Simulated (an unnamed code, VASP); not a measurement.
## Rh (free-standing square Rh monolayer, spacing 2.904 A) in two plane-wave programs

Wanted: the spread between two codes on one cell, functional and k mesh.

Program: the unnamed code. Level of theory: plane waves, with VASP 6.6.1 beside it; single point at PBE and single point at PBE, spin-orbit coupling. Results are calculated unless marked as measured.

## (1) Set-up

The cell holds 1 atom: 1 Rh. Its edges and angles: a = 2.904 Å, b = 2.904 Å, c = 14.000 Å, α = 90.0°, β = 90.0°, γ = 90.0°. Model lattice. Vacuum lies along c.

## (2) VASP: single point, PBE

With cell and atoms fixed, the geometry can't cause a difference; cores, projectors, grids and the points listed under the comparison can.

Lines of VASP's logs that name or quote its potential files are left out.

The input, INCAR:

```
SYSTEM = Rh
PREC = Normal
ENCUT = 350
EDIFF = 1E-07
NELM = 150
ISMEAR = 1
SIGMA = 0.05
LREAL = .FALSE.
ALGO = Normal
GGA = PE
NBANDS = 14
ISPIN = 2
MAGMOM = 0.6
LMAXMIX = 4
LORBIT = 11
LWAVE = .FALSE.
LCHARG = .TRUE.
KPAR = 4
AMIX = 0.2
BMIX = 1E-04
AMIX_MAG = 0.8
BMIX_MAG = 1E-04
LASPH = .TRUE.
```

The input, POSCAR:

```
Rh
1.0
    2.9040000000      0.0000000000      0.0000000000
    0.0000000000      2.9040000000      0.0000000000
    0.0000000000      0.0000000000     14.0000000000
Rh
1
Direct
    0.0000000000      0.0000000000      0.5000000000
```

The input, KPOINTS:

```
Automatic mesh
0
Gamma
9 9 1
0 0 0
```

The projector-augmented-wave data sets are Rh_pv (PBE family, release 64).

Launch:

```sh
> mpirun -np 4 vasp_std
```

Numbers of over 12 decimals in the logs are rounded to 6 here.

The log of the run:

```text
[banner, memory and clock lines left out]
running    4 mpi-ranks, on    1 nodes
 distrk:  each k-point on    1 cores,    4 groups
 distr:  one band on    1 cores,    1 groups

 POSCAR found type information on POSCAR Rh
 POSCAR found :  1 types and       1 ions
 LDA part: xc-table for (Slater+PW92), standard interpolation
 POSCAR, INCAR and KPOINTS ok, starting setup
 FFT: planning ... GRIDC
 FFT: planning ... GRID_SOFT
 FFT: planning ... GRID
 WAVECAR not read
 entering main loop
       N       E                     dE             d eps       ncg     rms          rms(c)
DAV:   1     0.479489528182E+02    0.47949E+02   -0.73037E+03  1104   0.589E+02
DAV:   2    -0.296205665773E+01   -0.50911E+02   -0.45943E+02   984   0.168E+02
DAV:   3    -0.431646749406E+01   -0.13544E+01   -0.13296E+01   960   0.262E+01
DAV:   4    -0.432835093196E+01   -0.11883E-01   -0.11872E-01  1084   0.273E+00
DAV:   5    -0.432852965784E+01   -0.17873E-03   -0.17872E-03  1046   0.288E-01    0.289E+00
DAV:   6    -0.432212741160E+01    0.64022E-02   -0.10308E-01   978   0.293E+00    0.227E+00
DAV:   7    -0.436695347345E+01   -0.44826E-01   -0.34764E-02   918   0.997E-01    0.222E+00
DAV:   8    -0.438754204634E+01   -0.20589E-01   -0.42159E-03   966   0.478E-01    0.167E+00
DAV:   9    -0.439590286979E+01   -0.83608E-02   -0.24074E-02   894   0.117E+00    0.733E-01
DAV:  10    -0.439805272366E+01   -0.21499E-02   -0.11680E-03   918   0.280E-01    0.542E-01
DAV:  11    -0.439546679706E+01    0.25859E-02   -0.31349E-03   894   0.409E-01    0.545E-01
DAV:  12    -0.439930386208E+01   -0.38371E-02   -0.15760E-03   870   0.289E-01    0.953E-02
DAV:  13    -0.439929889418E+01    0.49679E-05   -0.15058E-04   918   0.108E-01    0.662E-02
DAV:  14    -0.439925421705E+01    0.44677E-04   -0.87137E-05   912   0.710E-02    0.315E-02
DAV:  15    -0.439929415290E+01   -0.39936E-04   -0.21935E-05   914   0.350E-02    0.180E-02
DAV:  16    -0.439929510905E+01   -0.95615E-06   -0.63769E-07   858   0.635E-03    0.156E-02
DAV:  17    -0.439929720327E+01   -0.20942E-05   -0.64484E-07   900   0.699E-03    0.536E-03
DAV:  18    -0.439929739242E+01   -0.18915E-06   -0.26794E-07   888   0.402E-03    0.992E-04
DAV:  19    -0.439929742326E+01   -0.30841E-07   -0.16555E-08   660   0.115E-03
   1 F= -.43992974E+01 E0= -.43995965E+01  d E =0.897206E-03  mag=     1.6174
```

Hardware: 4 MPI ranks of AMD EPYC 9R45 (Zen 5), shared host.

From OUTCAR (step 2):

```text
ion  position               nearest neighbor table
   1  0.000  0.000  0.500-

  LATTYP: Found a simple tetragonal cell.
 ALAT       =     2.9040000000
 C/A-ratio  =     4.8209366391

 Subroutine GETGRP returns: Found 16 space group operations
 (whereof 16 operations were pure point group operations)

The static configuration has the point symmetry D_4h.

 Found     15 irreducible k-points:

   k-points           NKPTS =     15   k-points in BZ     NKDIM =     15   number of bands    NBANDS=     14

   dimension x,y,z NGX =    14 NGY =   14 NGZ =   64
   dimension x,y,z NGXF=    28 NGYF=   28 NGZF=  128

   ENCUT  =  350.0 eV  25.72 Ry    5.07 a.u.   4.43  4.43 21.36*2*pi/ulx,y,z

   NELECT =      15.0000    total number of electrons

 k-points in reciprocal lattice and weights: Automatic mesh
   0.00000000  0.00000000  0.00000000       0.012
   0.11111111  0.00000000  0.00000000       0.049
   0.22222222  0.00000000  0.00000000       0.049
   0.33333333  0.00000000  0.00000000       0.049
   0.44444444  0.00000000  0.00000000       0.049
   0.11111111  0.11111111  0.00000000       0.049
   0.22222222  0.11111111  0.00000000       0.099
   0.33333333  0.11111111  0.00000000       0.099
   0.44444444  0.11111111  0.00000000       0.099
[...]
0.44444444  0.33333333  0.00000000       0.099
   0.44444444  0.44444444  0.00000000       0.049

 average (electrostatic) potential at core
       1 -84.7144

 E-fermi :  -3.2073

 spin component 1
 k-point     1 :       0.0000    0.0000    0.0000
  band No.  band energies     occupation
    ...
      5      -6.3144      1.00000
      6      -4.8128      1.00000
      7      -3.9702      1.00000
      8      -3.9702      1.00000
      9      -3.5085      1.00000
     10      -1.2344      0.00000
     11       1.6663      0.00000
     12       2.7936      0.00000
     13       3.3227      0.00000
     14       6.3300      0.00000

 k-point     2 :       0.1111    0.0000    0.0000
  band No.  band energies     occupation
    ...
      5      -6.1355      1.00000
      6      -4.7313      1.00000
      7      -4.2452      1.00000
      8      -3.9542      1.00000
      9      -3.6337      1.00000
     10      -0.8574      0.00000
     11       1.8787      0.00000
     12       3.0355      0.00000
     13       3.5284      0.00000
     14       6.5744      0.00000

 k-point     3 :       0.2222    0.0000    0.0000
  band No.  band energies     occupation
    ...
      5      -5.3438      1.00000
      6      -4.7847      1.00000
      7      -4.4488      1.00000
      8      -3.9348      1.00000
      9      -3.9131      1.00000
     10       0.0440      0.00000
     11       2.5165      0.00000
     12       3.7391      0.00000
     13       4.1463      0.00000
     14       7.0154      0.00000

 k-point     4 :       0.3333    0.0000    0.0000
  band No.  band energies     occupation
    ...
      5      -5.2646      1.00000
      6      -4.5844      1.00000
      7      -4.2533      1.00000
      8      -3.8657      1.00000
      9      -3.4151      1.00000
     10       1.2483      0.00000
     11       3.5632      0.00000
     12       4.0906      0.00000
     13       4.8363      0.00000
     14       5.2021      0.00000

 k-point     5 :       0.4444    0.0000    0.0000
  band No.  band energies     occupation
    ...
      4      -5.9939      1.00000
      5      -5.5343      1.00000
      6      -4.4498      1.00000
      7      -4.3475      1.00000
      8      -3.8344      1.00000
      9      -1.5751      0.00000
     10       1.5085      0.00000
     11       2.5321      0.00000
     12       5.0981      0.00000
     13       5.4585      0.00000
    ...

 k-point     6 :       0.1111    0.1111    0.0000
  band No.  band energies     occupation
    ...
      5      -6.0336      1.00000
      6      -4.6541      1.00000
      7      -4.3082      1.00000
      8      -4.1210      1.00000
      9      -3.7495      1.00000
     10      -0.5066      0.00000
     11       2.0917      0.00000
     12       3.2774      0.00000
     13       3.7352      0.00000
     14       6.8198      0.00000

  Total       -4.4985563     -4.4985563     -0.2009423      0.0000000     -0.0000000      0.0000000
  in kB      -61.0467402    -61.0467402     -2.7268467      0.0000000     -0.0000000      0.0000000
  external PRESSURE =     -41.6067757 kB  Pullay stress =       0.0000000 kB

  energy-cutoff  :      350.00
  volume of cell :      118.07
      direct lattice vectors                 reciprocal lattice vectors
     2.904000000  0.000000000  0.000000000     0.344352617  0.000000000  0.000000000
     0.000000000  2.904000000  0.000000000     0.000000000  0.344352617  0.000000000
     0.000000000  0.000000000 14.000000000     0.000000000  0.000000000  0.071428571

 POSITION                                       TOTAL-FORCE (eV/Angst)
 -----------------------------------------------------------------------------------
      0.00000      0.00000      7.00000         0.000000      0.000000      0.000000
 -----------------------------------------------------------------------------------
    total drift:                               -0.000000      0.000000      0.000000

  FREE ENERGIE OF THE ION-ELECTRON SYSTEM (eV)
  ---------------------------------------------------
  free  energy   TOTEN  =        -4.3992974233 eV

  energy  without entropy=       -4.4001946297  energy(sigma->0) =       -4.39959649

 total charge
# of ion       s       p       d       tot
------------------------------------------
    1        0.282   6.041   7.076  13.399

 magnetization (x)
# of ion       s       p       d       tot
------------------------------------------
    1        0.031   0.003   1.503   1.537

[... 6 further parts left out ...]
```

## (3) the unnamed code: single point, PBE

The unnamed code runs on its default PAW (the set named soft_2) files.

The same cell, functional, mesh and smearing now go to the unnamed code, which takes its cutoff from its data sets.

The input, input.yaml:

```yaml
crystal:
  lattice:
    - [2.904, 0.0, 0.0]
    - [0.0, 2.904, 0.0]
    - [0.0, 0.0, 14.0]
  atoms:
    - { symbol: Rh, position: [0.0, 0.0, 0.5], spin: 0.6 }
hamiltonian:
  xc: pbe
  pseudopotentials: { kind: paw }
magnetization:
  spin_polarized: true
kpoints:
  mp_grid: { grid: [9, 9, 1] }
scf:
  occupations: { method: methfessel_paxton, width: 0.05 }
  n_extra_bands: 4
output:
  forces: true
  eigenvalues: true
```

Launch:

```sh
> dft run input.yaml --threads 2 --pin off --max-ram 4608MiB --backend cpu --events-out ev --progress --plain --runs-dir out
```

The log of the run:

```text
scf.n_extra_bands = 4 over 9 filled bands (N_el = 17.0): the run solves 13 bands
Engine: dft, aarch64-unknown-linux-gnu
Pseudopotentials: kind: paw
Pseudopotential: Rh, paw, valence charge 17, recommended cutoff 420 eV (normal), Rh.paw
Functional definition: PBE
  parameter kappa = 0.804
  parameter beta = 0.066725
  exchange = pbe_x(kappa = kappa, mu = beta*pi^2/3)
  correlation = pbe_c(beta = beta)
Crystal: 1 atoms, lattice volume = 118.065 Å³
Basis set: ecut = 420 eV, 2291 PW (Γ), exchange–correlation on 40×40×192 points (8 copies of the dense FFT grid, shifted against one another)
Bands: 13, of which v1, the nominal top of the filled ones, is band 9 counted from 1 (8 counted from 0)
Symmetry: 16 space group operations
Space group: P4/mmm (ITA 123), of the structure as read, at distance tolerance 4.9e-5 Å
Magnetic group: BNS 123.339 (UNI 999), of the structure as read, at distance tolerance 4.9e-5 Å
k-points: 15 of 81
Non-local potential: Rh, projectors of the file, l = 0: 3, l = 1: 2, l = 2: 2, l = 3: 1
PAW form: soft (Blöchl's): semilocal exchange-correlation on the pseudo side does not see the compensation charge
PAW one-centre angular grid: Rh, 590 points (default); XC on 64 Gauss nodes
Initial density: superposition of atomic densities (neutral atoms: chi_scale 0, normalization atom)
Starting moments: Σ|m| = 0.6 μB on 1 of 1 site
Initial wavefunctions: pseudopotential atomic-orbital guess
Functional: x = pbe(κ = 0.804, μ = 0.219515), c = pbe(β = 0.066725)
iter 1 solved again at ethr=1.57e-3 eV; its pass at ethr=3.10e-3 eV (dr2=2.67e-1 eV) is discarded
SCF iter   1: F=—  HF=-6400.174179 eV  |F-HF|=—  |Δ(HF+E_count)|=         —  Δρ=2.82e-2 (↑1.81e-2 ↓2.82e-2)  dr2=2.71e-1  dr2_m=5.47e-1  M=1.617 μB ∫|m|=1.621 μB  β_m=0.30  ethr=1.57e-3  ⟨swp⟩=1.0  Hψ=2715  notcnv=0
Mixer restart at iter 1: flushing history
preconditioner: auto → LDOS  [metal: Δε(μ)=0.045 eV  Ē_g=6.247 eV  σ=0.050 eV  W_gap=0.47  n_scr=8 (ndim 8)  ℏωp=10.3 eV  f_vac=0.690  D(μ)=2.02/eV (n_scr^D=6)]
spin=Collinear: LDOS preconditioning applied to the charge; magnetization (m = ρ↑ − ρ↓) channel mixes plain (no charge-response kernel on spin).
SCF iter   2: F=—  HF=-6400.066070 eV  |F-HF|=—  |Δ(HF+E_count)|=   1.08e-1  Δρ=1.88e-2 (↑1.41e-2 ↓1.88e-2)  dr2=8.19e-2  dr2_m=2.81e-1  M=1.617 μB ∫|m|=1.622 μB  β_m=0.62  ethr=1.57e-3  ⟨swp⟩=2.4  Hψ=595  notcnv=0
preconditioner: auto → none  [insulator: Δε(μ)=0.070 eV  Ē_g=6.270 eV  σ=0.050 eV  W_gap=0.66  n_scr=8 (ndim 8)  ℏωp=10.3 eV  f_vac=0.695  D(μ)=1.78/eV (n_scr^D=6)  ε∞_Penn≈3.7]
SCF iter   3: F=—  HF=-6400.029501 eV  |F-HF|=—  |Δ(HF+E_count)|=   3.66e-2  Δρ=4.74e-3 (↑2.21e-3 ↓4.74e-3)  dr2=6.53e-2  dr2_m=2.71e-3  M=1.617 μB ∫|m|=1.636 μB  β_m=0.51  ethr=4.82e-4  ⟨swp⟩=2.6  Hψ=702  notcnv=0
SCF iter   4: F=—  HF=-6400.018064 eV  |F-HF|=—  |Δ(HF+E_count)|=   1.14e-2  Δρ=7.94e-4 (↑7.17e-4 ↓7.94e-4)  dr2=7.87e-4  dr2_m=1.73e-4  M=1.617 μB ∫|m|=1.636 μB  β_m=0.64  ethr=3.84e-4  ⟨swp⟩=2.2  Hψ=735  notcnv=0  defer=1
SCF iter   5: F=—  HF=-6400.020188 eV  |F-HF|=—  |Δ(HF+E_count)|=   2.12e-3  Δρ=4.35e-4 (↑1.95e-4 ↓4.35e-4)  dr2=1.77e-4  dr2_m=6.14e-5  M=1.617 μB ∫|m|=1.639 μB  β_m=0.77  ethr=4.63e-6  ⟨swp⟩=2.7  Hψ=782  notcnv=0  defer=4
SCF iter   6: F=—  HF=-6400.019554 eV  |F-HF|=—  |Δ(HF+E_count)|=         —  Δρ=1.41e-4 (↑3.10e-5 ↓1.41e-4)  dr2=8.87e-6  dr2_m=5.64e-6  M=1.617 μB ∫|m|=1.640 μB  β_m=0.77  ethr=1.04e-6  ⟨swp⟩=2.4  Hψ=697  notcnv=0  defer=4
Mixer restart at iter 6: flushing history
iteration 6: the input's own smearing fills from here on; a Gaussian of 0.05 eV has filled iterations ahead of it
SCF iter   7: F=—  HF=-6400.019537 eV  |F-HF|=—  |Δ(HF+E_count)|=   1.68e-5  S|Δr|=    0.00e0  Δρ=6.23e-5 (↑6.23e-5 ↓4.81e-5)  dr2=1.29e-5  dr2_m=6.98e-7  M=1.617 μB ∫|m|=1.641 μB  β_m=0.66  ethr=5.22e-8  ⟨swp⟩=2.3  Hψ=650  notcnv=0  defer=4
SCF iter   8: F=—  HF=-6400.019536 eV  |F-HF|=—  |Δ(HF+E_count)|=   1.84e-6  S|Δr|=    0.00e0  Δρ=4.37e-5 (↑1.93e-5 ↓4.37e-5)  dr2=3.73e-6  dr2_m=4.51e-7  M=1.617 μB ∫|m|=1.641 μB  β_m=0.58  ethr=5.22e-8  ⟨swp⟩=2.2  Hψ=607  notcnv=0  defer=4
SCF iter   9: F=—  HF=-6400.019535 eV  |F-HF|=—  |Δ(HF+E_count)|=   3.44e-7  S|Δr|=    0.00e0  Δρ=1.96e-5 (↑5.62e-6 ↓1.96e-5)  dr2=3.83e-7  dr2_m=1.34e-7  M=1.617 μB ∫|m|=1.641 μB  β_m=0.70  ethr=2.19e-8  ⟨swp⟩=2.1  Hψ=481  notcnv=0  defer=4
SCF iter  10: F=—  HF=-6400.019535 eV  |F-HF|=—  |Δ(HF+E_count)|=   5.61e-8  S|Δr|=    0.00e0  Δρ=4.81e-6 (↑1.34e-6 ↓4.81e-6)  dr2=2.03e-8  dr2_m=8.25e-9  M=1.617 μB ∫|m|=1.641 μB  β_m=0.77  ethr=5.88e-10  ⟨swp⟩=6.5  Hψ=1622  notcnv=0
SCF iter  11: F=-6400.019535 eV  HF=-6400.019535 eV  |F-HF|=1.66e-10  |Δ(HF+E_count)|=   5.97e-9  S|Δr|=    0.00e0  Δρ=7.81e-7 (↑2.17e-7 ↓7.81e-7)  dr2=4.42e-10  dr2_m=2.19e-10  M=1.617 μB ∫|m|=1.641 μB  ethr=1.20e-10  ⟨swp⟩=5.5  Hψ=1488  notcnv=0
SCF 1 converged in 11 iterations: F = -6400.019535 eV  dr2 = 4.42e-10
  greatest PAW one-centre occupation: 1.000 electrons in one spin orbital (limit 2), on the Rh atom at site 0 (counted from 0), in its partial waves of l = 0
this state was not tested for a lower state beside it, because cold or Methfessel-Paxton smearing, or corrected tetrahedra, fill the levels in a way that the test cannot read (fill_not_monotonic; see scf.lower_state_search)
SCF converged after 11 iterations
Magnetization: 1.6173 μB (9.3086 up, 7.6914 down)
Absolute magnetization: 1.6408 μB (∫|ρ↑−ρ↓|, with the PAW one-centre terms)
Spin contamination: 0.0132 ħ² per cell (⟨S²⟩ above its minimum at these occupations)
Per-site moments (μB) at R_I (Å): [(1.527209, 1.1979)]
Free energy (F): -6400.019535 eV
Harris-Foulkes:  -6400.019535 eV  (|F-HF|=1.66e-10)
Internal energy: -6400.020427 eV  (E = F + TS)
E sigma→0 (E₀):  -6400.019758 eV
Entropy (-TS):   0.000892 eV (0.892 meV/atom)
Fermi energy:    -1.983351 eV
Step filling:    the computed levels leave a gap of 0.0741 eV = 1.5 smearing widths at the electron count; against every level under it full and every level over it empty, smearing changes F+E_penalty+E_count by +0.448 meV and its σ→0 estimate by +0.225 meV
--- Per-component energies (eV) ---
  E_band       = -474.187404
  E_kinetic    = 567.849936
  E_local      = -7833.773077  (includes V_loc(G=0)·N_el)
  E_nonlocal   = 360.642995
  E_hartree    = 3488.601353
  E_xc         = -216.698698
  E_vxc        = -271.278552  (∫ρ·V_xc dr)
  E_paw        = -3589.347894  (= ΣΔE_a)
  E_vpaw       = -274.833753  (= ΣTr[D̂ρ^β])
  E_aug_tail   = 0.000880  (compensation charges beyond the density's cutoff)
  E_ewald      = 822.704078
  E_smearing   = 0.000892  (= −TS)
  E_closure    = -0.000000  (closes the sum)
  Σ components = -6400.019535   (vs F -6400.019535, Δ=0.00e0)
--- Forces (eV/Å), atoms counted from 1 ---
  atom   1  Rh     0.00000000     0.00000000     0.00000000
  max |Σ_I F_I| component: 5.16e-28 eV/Å
--- Band table (eV; the first three rows and the last of 30) ---
  k-point 0 ↑: bands = [... 5 lower, -5.0867, -3.5881, -2.7470, -2.7470, -2.2828, -0.0096, 2.8887, 4.0117]
  k-point 1 ↑: bands = [... 5 lower, -4.9074, -3.5062, -3.0217, -2.7308, -2.4078, 0.3674, 3.1010, 4.2535]
  k-point 2 ↑: bands = [... 5 lower, -4.1170, -3.5614, -3.2220, -2.7088, -2.6897, 1.2687, 3.7388, 4.9571]
  k-point 14 ↓: bands = [... 5 lower, -2.9138, -2.8822, -1.6657, -0.6359, 3.5609, 4.8111, 7.9692, 8.3615]
```

Elapsed: 1.9 s, on 2 threads of Arm Neoverse V2, shared host; peak memory 0.33 GiB.

(Part 1 of 2 ends here.)

[Lines on the potential files, build, host, timing and source positions are cut from VASP's logs without a mark.]

[Logs are printed without paths, hosts, clocks, repeated set-up lines and the standing remarks that a program may print on its own settings, such as how far it seeks lower states.]

[Hosts, paths, dates, database ids (printed as entryN), source tags and the programs' standing remarks are cut or masked in the printed files.]
